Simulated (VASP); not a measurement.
OSZICAR of a VASP run on HfS2 (1T layered):

### OSZICAR
```
...
DAV:  21    -0.659506461539E+02    0.14785E-03   -0.45543E-05   338   0.582E-02    0.147E-01
DAV:  22    -0.659463769706E+02    0.42692E-02   -0.66988E-03   247   0.802E-01    0.143E-01
DAV:  23    -0.659461146812E+02    0.26229E-03   -0.70212E-05   332   0.611E-02    0.140E-01
DAV:  24    -0.659446739784E+02    0.14407E-02   -0.12256E-03   254   0.368E-01    0.151E-01
DAV:  25    -0.659369786055E+02    0.76954E-02   -0.89629E-03   254   0.716E-01    0.233E-01
DAV:  26    -0.659351180156E+02    0.18606E-02   -0.19776E-04   347   0.100E-01    0.279E-01
DAV:  27    -0.659305153704E+02    0.46026E-02   -0.26928E-04   303   0.152E-01    0.225E-01
DAV:  28    -0.659387044539E+02   -0.81891E-02   -0.11835E-03   277   0.286E-01    0.208E-01
DAV:  29    -0.659324397840E+02    0.62647E-02   -0.70386E-04   261   0.259E-01    0.212E-01
DAV:  30    -0.659353112186E+02   -0.28714E-02   -0.13650E-04   282   0.104E-01    0.216E-01
DAV:  31    -0.659403737862E+02   -0.50626E-02   -0.49580E-04   261   0.185E-01    0.229E-01
DAV:  32    -0.659392940943E+02    0.10797E-02   -0.42563E-05   289   0.539E-02    0.213E-01
DAV:  33    -0.659396035476E+02   -0.30945E-03   -0.38469E-05   331   0.398E-02    0.189E-01
DAV:  34    -0.659406133359E+02   -0.10098E-02   -0.46267E-05   282   0.575E-02    0.180E-01
DAV:  35    -0.659405853498E+02    0.27986E-04   -0.18861E-05   324   0.428E-02    0.174E-01
DAV:  36    -0.659411690340E+02   -0.58368E-03   -0.68416E-05   303   0.580E-02    0.149E-01
DAV:  37    -0.659424007268E+02   -0.12317E-02   -0.14029E-04   324   0.844E-02    0.866E-02
DAV:  38    -0.659433853588E+02   -0.98463E-03   -0.92542E-05   317   0.744E-02    0.339E-02
DAV:  39    -0.659438352906E+02   -0.44993E-03   -0.25313E-05   331   0.416E-02    0.324E-02
DAV:  40    -0.659444409286E+02   -0.60564E-03   -0.64148E-05   310   0.657E-02    0.491E-02
DAV:  41    -0.659445133059E+02   -0.72377E-04   -0.10557E-05   331   0.252E-02    0.460E-02
DAV:  42    -0.659448615015E+02   -0.34820E-03   -0.72741E-05   310   0.644E-02    0.345E-02
DAV:  43    -0.659448262213E+02    0.35280E-04   -0.74936E-06   275   0.287E-02    0.239E-02
DAV:  44    -0.659448995253E+02   -0.73304E-04   -0.68190E-06   324   0.233E-02    0.176E-02
DAV:  45    -0.659449647348E+02   -0.65210E-04   -0.10748E-05   331   0.276E-02    0.120E-02
DAV:  46    -0.659449904656E+02   -0.25731E-04   -0.10311E-05   254   0.272E-02    0.102E-02
DAV:  47    -0.659449793675E+02    0.11098E-04   -0.60736E-06   331   0.225E-02    0.598E-03
DAV:  48    -0.659448572677E+02    0.12210E-03   -0.92195E-05   254   0.851E-02    0.371E-03
DAV:  49    -0.659448449878E+02    0.12280E-04   -0.32835E-06   306   0.198E-02    0.306E-03
DAV:  50    -0.659448140889E+02    0.30899E-04   -0.34189E-06   246   0.210E-02    0.279E-03
DAV:  51    -0.659447977833E+02    0.16306E-04   -0.11162E-05   254   0.380E-02    0.351E-03
DAV:  52    -0.659448144618E+02   -0.16678E-04   -0.55823E-07   190   0.757E-03    0.336E-03
DAV:  53    -0.659448171336E+02   -0.26718E-05   -0.64862E-07   190   0.968E-03    0.345E-03
DAV:  54    -0.659447822063E+02    0.34927E-04   -0.22448E-06   214   0.184E-02    0.310E-03
DAV:  55    -0.659449626348E+02   -0.18043E-03   -0.12790E-04   254   0.105E-01    0.290E-03
DAV:  56    -0.659449800337E+02   -0.17399E-04   -0.43205E-06   324   0.184E-02    0.150E-03
DAV:  57    -0.659449798177E+02    0.21597E-06   -0.28842E-07   225   0.645E-03
   1 F= -.65944980E+02 E0= -.65944980E+02  d E =-.659450E+02
       N       E                     dE             d eps       ncg     rms          rms(c)
DAV:   1    -0.659524908558E+02   -0.75108E-02   -0.38465E-01   240   0.417E+00    0.783E-01
DAV:   2    -0.659513854259E+02    0.11054E-02   -0.17523E-02   268   0.105E+00    0.417E-01
DAV:   3    -0.659465477673E+02    0.48377E-02   -0.62422E-03   248   0.543E-01    0.163E-01
DAV:   4    -0.659479080483E+02   -0.13603E-02   -0.22013E-03   261   0.352E-01    0.879E-02
DAV:   5    -0.659474166190E+02    0.49143E-03   -0.10874E-03   240   0.262E-01    0.515E-02
DAV:   6    -0.659480944807E+02   -0.67786E-03   -0.16562E-03   240   0.356E-01    0.295E-02
DAV:   7    -0.659478569841E+02    0.23750E-03   -0.95612E-04   240   0.289E-01    0.127E-02
DAV:   8    -0.659482643872E+02   -0.40740E-03   -0.18466E-04   247   0.142E-01    0.135E-02
DAV:   9    -0.659481281801E+02    0.13621E-03   -0.33304E-04   254   0.180E-01    0.666E-03
DAV:  10    -0.659483819582E+02   -0.25378E-03   -0.23701E-04   247   0.145E-01    0.794E-03
DAV:  11    -0.659484288630E+02   -0.46905E-04   -0.33398E-05   324   0.547E-02    0.563E-03
DAV:  12    -0.659484381396E+02   -0.92766E-05   -0.28280E-05   247   0.589E-02    0.183E-03
DAV:  13    -0.659484130521E+02    0.25088E-04   -0.43700E-05   254   0.771E-02    0.145E-03
DAV:  14    -0.659484590242E+02   -0.45972E-04   -0.18488E-05   254   0.526E-02    0.142E-03
DAV:  15    -0.659484589399E+02    0.84287E-07   -0.13502E-06   274   0.139E-02
   2 F= -.65948459E+02 E0= -.65948459E+02  d E =-.347912E-02
       N       E                     dE             d eps       ncg     rms          rms(c)
DAV:   1    -0.659598687058E+02   -0.11410E-01   -0.83412E-01   240   0.613E+00    0.115E+00
DAV:   2    -0.659566992517E+02    0.31695E-02   -0.36817E-02   268   0.151E+00    0.612E-01
DAV:   3    -0.659477904605E+02    0.89088E-02   -0.11540E-02   248   0.718E-01    0.237E-01
DAV:   4    -0.659503458850E+02   -0.25554E-02   -0.44516E-03   268   0.507E-01    0.133E-01
DAV:   5    -0.659496731269E+02    0.67276E-03   -0.20409E-03   240   0.366E-01    0.833E-02
DAV:   6    -0.659514656368E+02   -0.17925E-02   -0.25267E-03   240   0.452E-01    0.434E-02
DAV:   7    -0.659502581343E+02    0.12075E-02   -0.17776E-03   240   0.386E-01    0.196E-02
DAV:   8    -0.659508756914E+02   -0.61756E-03   -0.33373E-04   254   0.183E-01    0.223E-02
DAV:   9    -0.659506803220E+02    0.19537E-03   -0.72496E-04   254   0.248E-01    0.895E-03
DAV:  10    -0.659510010205E+02   -0.32070E-03   -0.40892E-04   247   0.188E-01    0.131E-02
DAV:  11    -0.659510759942E+02   -0.74974E-04   -0.77080E-05   310   0.791E-02    0.958E-03
DAV:  12    -0.659510925446E+02   -0.16550E-04   -0.59681E-05   240   0.858E-02    0.257E-03
DAV:  13    -0.659510862037E+02    0.63409E-05   -0.74062E-05   254   0.102E-01    0.351E-03
DAV:  14    -0.659511512190E+02   -0.65015E-04   -0.27295E-05   240   0.641E-02    0.252E-03
DAV:  15    -0.659511449137E+02    0.63053E-05   -0.29550E-06   306   0.215E-02    0.934E-04
DAV:  16    -0.659511507025E+02   -0.57888E-05   -0.41811E-06   232   0.262E-02    0.717E-04
DAV:  17    -0.659511445180E+02    0.61845E-05   -0.39882E-06   240   0.267E-02    0.566E-04
DAV:  18    -0.659511530093E+02   -0.84913E-05   -0.34436E-06   240   0.210E-02    0.224E-04
DAV:  19    -0.659511531132E+02   -0.10390E-06   -0.28972E-07   239   0.612E-03
   3 F= -.65951153E+02 E0= -.65951153E+02  d E =-.617330E-02
       N       E                     dE             d eps       ncg     rms          rms(c)
DAV:   1    -0.659530001507E+02   -0.18471E-02   -0.15440E-01   240   0.264E+00    0.495E-01
DAV:   2    -0.659522608255E+02    0.73933E-03   -0.73549E-03   261   0.686E-01    0.264E-01
DAV:   3    -0.659505233484E+02    0.17375E-02   -0.32298E-03   248   0.401E-01    0.105E-01
DAV:   4    -0.659511260163E+02   -0.60267E-03   -0.10273E-03   240   0.238E-01    0.541E-02
DAV:   5    -0.659508460641E+02    0.27995E-03   -0.55270E-04   240   0.183E-01    0.311E-02
DAV:   6    -0.659510339455E+02   -0.18788E-03   -0.84410E-04   240   0.241E-01    0.190E-02
DAV:   7    -0.659511494232E+02   -0.11548E-03   -0.38207E-04   240   0.177E-01    0.775E-03
DAV:   8    -0.659513073859E+02   -0.15796E-03   -0.70876E-05   247   0.959E-02    0.772E-03
DAV:   9    -0.659512496102E+02    0.57776E-04   -0.11556E-04   240   0.111E-01    0.367E-03
DAV:  10    -0.659513882307E+02   -0.13862E-03   -0.94937E-05   247   0.907E-02    0.504E-03
DAV:  11    -0.659514156307E+02   -0.27400E-04   -0.16868E-05   303   0.380E-02    0.300E-03
DAV:  12    -0.659514246385E+02   -0.90078E-05   -0.11838E-05   247   0.387E-02    0.109E-03
DAV:  13    -0.659514229627E+02    0.16758E-05   -0.73252E-06   254   0.319E-02    0.955E-04
DAV:  14    -0.659514323940E+02   -0.94312E-05   -0.23807E-06   241   0.186E-02    0.807E-04
DAV:  15    -0.659514283660E+02    0.40279E-05   -0.21240E-06   212   0.185E-02    0.982E-04
DAV:  16    -0.659514333025E+02   -0.49365E-05   -0.12862E-06   176   0.141E-02    0.721E-04
DAV:  17    -0.659514308475E+02    0.24551E-05   -0.39629E-07   176   0.776E-03    0.171E-04
DAV:  18    -0.659514345203E+02   -0.36728E-05   -0.35812E-07   176   0.691E-03    0.281E-04
DAV:  19    -0.659514341641E+02    0.35623E-06   -0.80740E-08   176   0.308E-03
   4 F= -.65951434E+02 E0= -.65951434E+02  d E =-.645435E-02
       N       E                     dE             d eps       ncg     rms          rms(c)
DAV:   1    -0.659514583558E+02   -0.23836E-04   -0.25447E-02   240   0.993E-01    0.159E-01
DAV:   2    -0.659510681307E+02    0.39023E-03   -0.18382E-03   261   0.310E-01    0.114E-01
DAV:   3    -0.659513901108E+02   -0.32198E-03   -0.47547E-04   240   0.218E-01    0.734E-02
DAV:   4    -0.659514213605E+02   -0.31250E-04   -0.39245E-04   282   0.151E-01    0.189E-02
DAV:   5    -0.659515130413E+02   -0.91681E-04   -0.50581E-05   254   0.850E-02    0.595E-03
DAV:   6    -0.659514880063E+02    0.25035E-04   -0.28893E-05   240   0.688E-02    0.513E-03
DAV:   7    -0.659515769282E+02   -0.88922E-04   -0.21965E-05   240   0.442E-02    0.455E-03
DAV:   8    -0.659515703038E+02    0.66245E-05   -0.67779E-06   240   0.258E-02    0.186E-03
DAV:   9    -0.659515812148E+02   -0.10911E-04   -0.17449E-06   246   0.131E-02    0.120E-03
DAV:  10    -0.659515926159E+02   -0.11401E-04   -0.31760E-06   309   0.132E-02    0.664E-04
DAV:  11    -0.659515927966E+02   -0.18068E-06   -0.95427E-07   239   0.985E-03
   5 F= -.65951593E+02 E0= -.65951593E+02  d E =-.158633E-03
```

Problem. Which electronic solver shows in the log?

Solution. It is blocked Davidson (ALGO = Normal, or the opening steps of other solvers). The INCAR had ALGO = Normal.

Problem. Can the final energy be trusted as converged?

Solution. Self-consistency was reached. It stopped with EDIFF = 1E-6, NELM = 100, NSW = 60 and EDIFFG = -0.02 after 5 ionic steps (r2SCAN+rVV10, plane waves, VASP's PBE PAW potentials (set 64)). The cell holds a wide vacuum, so values per volume refer to the whole cell.

The cell is a sheet with vacuum, built from a generated structure.
